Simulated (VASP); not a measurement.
# ZnAg2S2 (I4/mmm) in VASP: single point with PBE

Aim: the single point of ZnAg2S2 with PBE.

Everything below comes from runs of VASP 6.6.1. Logs are shortened: lines on timing, memory, paths and dates and some standing lists are left out, and cuts for length are marked.

### Step 1. The cell of the first run

Symmetry: I4/mmm, No. 139, tetragonal system. The conventional cell has a = 4.372 Å, b = 4.372 Å, c = 10.340 Å, α = 90.00°, β = 90.00°, γ = 90.00°. Around Zn (site symmetry 4/mmm) lie 8 Ag at 3.35 Å and 8 S at 3.39 Å. Ag (site symmetry 4mm) has 4 S at 2.54 Å and 1 Ag at 2.58 Å as nearest neighbours. S (site symmetry -4m2) has 4 Ag at 2.54 Å as nearest neighbours.

The cell was built by a generator and needn't be a form met in nature.

### Step 2. Single point, PBE, collinear spin, typed start (species swapped into the SmSi2Os2 type (I4/mmm, No. 139))

The input, INCAR:

```
PREC     = Accurate       # precision mode
ENCUT    = 520            # plane-wave cutoff, eV
EDIFF    = 1E-7           # SCF threshold, eV
ISMEAR   = 0              # smearing method
SIGMA    = 0.1            # smearing width, eV
LREAL    = False          # projectors in reciprocal space
LASPH    = True           # aspherical terms in the spheres
NELM     = 150            # most SCF steps
ALGO     = Normal         # electronic algorithm
ISIF     = 2              # what is computed and relaxed
LWAVE    = False          # write WAVECAR
LCHARG   = False          # write CHGCAR
ISPIN    = 2              # spin polarisation
MAGMOM   = 0 1 1 0 0      # initial moments
LORBIT   = 11             # projections on sites
LMAXMIX  = 4              # l up to which the mixer works
GGA      = PE             # functional
NBANDS   = 35             # bands
```

The input, KPOINTS:

```
Automatic mesh
0
Gamma
  6 6 6
```

The input, POSCAR:

```
ZnAg2S2
1.0
   -2.1859999700      2.1859999700      5.1697920300
    2.1859999700     -2.1859999700      5.1697920300
    2.1859999700      2.1859999700     -5.1697920300
Zn Ag S
1 2 2
Direct
    0.0000000000      0.0000000000      0.0000000000
    0.3750000000      0.3750000000      0.0000000000
    0.6250000000      0.6250000000      0.0000000000
    0.7500000000      0.2500000000      0.5000000000
    0.2500000000      0.7500000000      0.5000000000
```

Potentials or basis: VASP PAW PBE potentials, release 64 (Zn, Ag, S).

Started as:

```
> cat potpaw_PBE.64/Zn/POTCAR potpaw_PBE.64/Ag/POTCAR potpaw_PBE.64/S/POTCAR > POTCAR
> mpirun -np 1 vasp_std > vasp.out
```

OUTCAR:

```text
PREC = Accurate
   ENCUT = 520
   EDIFF = 1E-7
   ISMEAR = 0
   LREAL = False
   LASPH = True
   NELM = 150
   ISIF = 2
   ISPIN = 2
   LORBIT = 11
   GGA = PE

 ion  position               nearest neighbor table
   1  0.000  0.000  0.000-
   2  0.375  0.375  0.000-   4 2.54   5 2.54   5 2.54   4 2.54   3 2.58
   3  0.625  0.625  0.000-   5 2.54   4 2.54   4 2.54   5 2.54   2 2.58
   4  0.750  0.250  0.500-   2 2.54   3 2.54   2 2.54   3 2.54
   5  0.250  0.750  0.500-   2 2.54   3 2.54   2 2.54   3 2.54

  LATTYP: Found a body centered tetragonal cell.
 ALAT       =     4.3719999400
 C/A-ratio  =     2.3649552154

  Lattice vectors:

 A1 = (  -2.1859999700,   2.1859999700,   5.1697920300)
 A2 = (   2.1859999700,  -2.1859999700,   5.1697920300)
 A3 = (   2.1859999700,   2.1859999700,  -5.1697920300)

Analysis of symmetry for initial positions (statically):
=====================================================================
 Subroutine PRICEL returns:
 Original cell was already a primitive cell.

 Routine SETGRP: Setting up the symmetry group for a
 body centered tetragonal supercell.

 Subroutine GETGRP returns: Found 16 space group operations
 (whereof 16 operations were pure point group operations)
 out of a pool of 16 trial point group operations.

The static configuration has the point symmetry D_4h.

Analysis of symmetry for dynamics (positions and initial velocities):
=====================================================================
 Subroutine PRICEL returns:
 Original cell was already a primitive cell.

 Routine SETGRP: Setting up the symmetry group for a
 body centered tetragonal supercell.

 Subroutine GETGRP returns: Found 16 space group operations
 (whereof 16 operations were pure point group operations)
 out of a pool of 16 trial point group operations.

The dynamic configuration has the point symmetry D_4h.

Analysis of structural, dynamic, and magnetic symmetry:
=====================================================================
 Subroutine PRICEL returns:
 Original cell was already a primitive cell.

 Routine SETGRP: Setting up the symmetry group for a
 body centered tetragonal supercell.

 Subroutine GETGRP returns: Found 16 space group operations
 (whereof 16 operations were pure point group operations)
 out of a pool of 16 trial point group operations.

The overall configuration has the point symmetry D_4h.

 Subroutine INISYM returns: Found 16 space group operations
 (whereof 16 operations are pure point group operations),
 and found     1 'primitive' translations

----------------------------------------------------------------------------------------

                                     Primitive cell

  volume of cell :      98.8174

  direct lattice vectors                    reciprocal lattice vectors
    -2.185999970  2.185999970  5.169792030     0.000000000  0.228728274  0.096715689
     2.185999970 -2.185999970  5.169792030     0.228728274  0.000000000  0.096715689
     2.185999970  2.185999970 -5.169792030     0.228728274  0.228728274  0.000000000

  length of vectors
     6.023615307  6.023615307  6.023615307     0.248335555  0.248335555  0.323470627

  position of ions in fractional coordinates (direct lattice)
     0.000000000  0.000000000  0.000000000
     0.375000000  0.375000000  0.000000000
     0.625000000  0.625000000  0.000000000
     0.750000000  0.250000000  0.500000000
     0.250000000  0.750000000  0.500000000

  ion indices of the primitive-cell ions
   primitive index   ion index
                 1           1
                 2           2
                 3           3
                 4           4
                 5           5

----------------------------------------------------------------------------------------

 KPOINTS: Automatic mesh

Automatic generation of k-mesh.
 Grid dimensions read from file:
 generate k-points for:    6    6    6

 Generating k-lattice:

  Cartesian coordinates                     Fractional coordinates (reciprocal lattice)
     0.000000000  0.038121379  0.016119282     0.166666667  0.000000000 -0.000000000
     0.038121379  0.000000000  0.016119282     0.000000000  0.166666667 -0.000000000
     0.038121379  0.038121379  0.000000000     0.000000000  0.000000000  0.166666667

  Length of vectors
     0.041389259  0.041389259  0.053911771

  Shift w.r.t. Gamma in fractional coordinates (k-lattice)
     0.000000000  0.000000000  0.000000000

 Subroutine IBZKPT returns following result:
 ===========================================

 Found     30 irreducible k-points:

 Following reciprocal coordinates:
            Coordinates               Weight
  0.000000  0.000000  0.000000      1.000000
  0.166667  0.000000  0.000000      8.000000
  0.333333  0.000000  0.000000      8.000000
  0.500000  0.000000 -0.000000      4.000000
  0.166667  0.166667  0.000000      8.000000
  0.333333  0.166667  0.000000     16.000000
[... 16 lines left out ...]
 -0.333333 -0.333333  0.166667      8.000000
 -0.166667 -0.333333  0.166667      8.000000
 [... further k-points ...]
   k-points           NKPTS =     30   k-points in BZ     NKDIM =     30   number of bands    NBANDS=     35
   number of dos      NEDOS =    301   number of ions     NIONS =      5
   total plane-waves  NPLWV = 110592
   dimension x,y,z NGX =    48 NGY =   48 NGZ =   48
   dimension x,y,z NGXF=    96 NGYF=   96 NGZF=   96
   ions per type =               1   2   2
   NGX,Y,Z   is equivalent  to a cutoff of  13.25, 13.25, 13.25 a.u.
   NGXF,Y,Z  is equivalent  to a cutoff of  26.50, 26.50, 26.50 a.u.
 SYSTEM =  unknown system
   PREC   = accura    normal or accurate (medium, high low for compatibility)
   ISTART =      0    job   : 0-new  1-cont  2-samecut
   ICHARG =      2    charge: 1-file 2-atom 10-const
   ISPIN  =      2    spin polarized calculation?
   LNONCOLLINEAR =      F non collinear calculations
   LSORBIT =      F    spin-orbit coupling
   LASPH  =      T    aspherical Exc in radial PAW
   ENCUT  =  520.0 eV  38.22 Ry    6.18 a.u.  11.20 11.20 11.20*2*pi/ulx,y,z
   NELM   =    150;   NELMIN=  2; NELMDL= -5     # of ELM steps
   EDIFF  = 0.1E-06   stopping-criterion for ELM
   LREAL  =      F    real-space projection
   EDIFFG = 0.1E-05   stopping-criterion for IOM
   NSW    =      0    number of steps for IOM
   IBRION =     -1    ionic relax: 0-MD 1-quasi-New 2-CG
   NFREE  =      0    steps in history (QN), initial steepest desc. (CG)
   ISIF   =      2    stress and relaxation
   ISYM   =      2    0-nonsym 1-usesym 2-fastsym
   POTIM  = 0.5000    time-step for ionic-motion
   TEBEG  =    0.0;   TEEND  =   0.0 temperature during run
   PSTRESS=    0.0 pullay stress
   NELECT =      46.0000    total number of electrons
   NUPDOWN=      -1.0000    fix difference up-down
   EMIN   =  10.00;   EMAX   =-10.00  energy-range for DOS
   EFERMI =   0.00;   METHOD = LEGACY
   ISMEAR =     0;   SIGMA  =   0.10  broadening in eV -4-tet -1-fermi 0-gaus
   EFERMI_NEDOS =   21; number of points for ismear=-14 and -15
   IALGO  =     38    algorithm
   IMIX   =      4    mixing-type and parameters
     AMIX     =   0.40;   BMIX     =  1.00
     AMIX_MAG =   1.60;   BMIX_MAG =  1.00
  volume/ion in A,a.u.               =      19.76       133.37
  Fermi-wavevector in a.u.,A,eV,Ry     =   1.268770  2.397628 21.902359  1.609778
  Thomas-Fermi vector in A             =   2.401847
   LORBIT       =     11    0 simple, 1 ext, 2 COOP (PROOUT), +10 PAW based schemes
   GGA     = PE    functional components
   LHFCALC =     F    Hartree Fock is set to
   AEXX    =    0.0000 exact exchange contribution
   IVDW    =     0    specifies the selected vdW correction
   LEPSILON=     F    determine dielectric tensor
   LRPA    =     F    only Hartree local field effects (RPA)
 spin polarized calculation
 Gauss-broadening in eV      SIGMA  =   0.10
  energy-cutoff  :      520.00
  volume of cell :       98.82
 maximum number of plane-waves:      2703
 NGX is ok and might be reduce to    48
   NGX = 23   NGY = 23   NGZ = 23

 number of electron      45.9999988 magnetization      -0.0005663

 number of electron      45.9999988 magnetization       0.0001857

 Free energy of the ion-electron system (eV)
  ---------------------------------------------------
  ext. energy  EPLUGINS =         0.00000000
  ---------------------------------------------------
  free energy    TOTEN  =       -12.37440093 eV

  energy without entropy =      -12.35464080  energy(sigma->0) =      -12.36452087

 E-fermi :   4.9740     XC(G=0): -10.4495

 val. band max:        4.9704505981   @ k =  -0.3333   0.1667   0.0000
 cond. band min:       5.0317411890   @ k =   0.0000   0.0000   0.0000
 fundamental gap:      0.0612905909
 Fermi energy:         4.9739779608

 spin component 1

 k-point     1 :       0.0000    0.0000    0.0000
  band No.  band energies     occupation
      1      -9.1321      1.00000
      2      -6.9197      1.00000
      3      -1.6285      1.00000
      4      -1.5856      1.00000
      5      -1.5856      1.00000
      6      -1.5445      1.00000
[... 901 lines left out ...]
     34      14.0286      0.00000
     35      14.5883      0.00000

 [... further k-points ...]

 spin component 2

 k-point     1 :       0.0000    0.0000    0.0000
  band No.  band energies     occupation
      1      -9.1321      1.00000
      2      -6.9196      1.00000
      3      -1.6285      1.00000
      4      -1.5856      1.00000
      5      -1.5856      1.00000
      6      -1.5445      1.00000
[... 901 lines left out ...]
     34      14.0286      0.00000
     35      14.5883      0.00000

 [... further k-points ...]

------------------------ aborting loop because EDIFF is reached ----------------------------------------

  FORCE on cell =-STRESS in cart. coord.  units (eV):
  Direction    XX          YY          ZZ          XY          YZ          ZX
  --------------------------------------------------------------------------------------
  -------------------------------------------------------------------------------------
  Total        2.5991001      2.5991001      2.4343236      0.0000000     -0.0000000      0.0000000
  in kB       42.1405522     42.1405522     39.4689460      0.0000000     -0.0000000      0.0000000
  external PRESSURE =      41.2500168 kB  Pullay stress =       0.0000000 kB

 VOLUME and BASIS-vectors are now :
 -----------------------------------------------------------------------------
  energy-cutoff  :      520.00
  volume of cell :       98.82
      direct lattice vectors                 reciprocal lattice vectors
    -2.185999970  2.185999970  5.169792030     0.000000000  0.228728274  0.096715689
     2.185999970 -2.185999970  5.169792030     0.228728274  0.000000000  0.096715689
     2.185999970  2.185999970 -5.169792030     0.228728274  0.228728274  0.000000000

 POSITION                                       TOTAL-FORCE (eV/Angst)
 -----------------------------------------------------------------------------------
      0.00000      0.00000      0.00000        -0.000000     -0.000000      0.000000
      0.00000      0.00000      3.87734         0.000000      0.000000     -0.998839
      0.00000      0.00000      6.46224        -0.000000     -0.000000      0.998839
      0.00000      2.18600      2.58490        -0.000000     -0.000000      0.000000
      2.18600      0.00000      2.58490        -0.000000     -0.000000      0.000000
 -----------------------------------------------------------------------------------
    total drift:                                0.000000     -0.000000      0.000000

  FREE ENERGIE OF THE ION-ELECTRON SYSTEM (eV)
  ---------------------------------------------------
  free  energy   TOTEN  =       -12.3744009338 eV

  energy  without entropy=      -12.3546407995  energy(sigma->0) =      -12.36452087

 total charge

# of ion       s       p       d       tot
------------------------------------------
    1        0.667   0.108   9.750  10.525
    2        0.375   0.332   9.168   9.875
    3        0.375   0.332   9.168   9.875
    4        1.395   2.212   0.000   3.607
    5        1.395   2.212   0.000   3.607
--------------------------------------------------
tot          4.207   5.196  28.085  37.489

 magnetization (x)

# of ion       s       p       d       tot
------------------------------------------
    1        0.000   0.000  -0.000   0.000
    2       -0.000   0.000   0.000   0.000
    3       -0.000   0.000   0.000   0.000
    4        0.000   0.000   0.000   0.000
    5        0.000   0.000   0.000   0.000
--------------------------------------------------
tot          0.000   0.000   0.000   0.000
```

Wall time 4.6 min (1 thread of Intel Xeon Platinum 8488C (Sapphire Rapids), shared host); peak memory 0.5 GiB.

What came out:

```
Free energy                                           : -12.3744 eV
Pressure                                              : 4.1 GPa
Largest force                                         : 0.999 eV/Å
Band gap on the k mesh                                : none (metal or under the smearing width)
Net moment                                            : 0.00 μB per cell
Valence electrons inside the program's atomic spheres : Zn 10.53; Ag 9.88; S 3.61
```

Forces on the atoms (eV/Å):
```
Zn   0.000  0.000  0.000
Ag   0.000  0.000 -0.999
Ag   0.000  0.000  0.999
S    0.000  0.000  0.000
S    0.000  0.000  0.000
```

Stress tensor (GPa, compression positive):
```
4.21 0.00 0.00
0.00 4.21 0.00
0.00 0.00 3.95
```
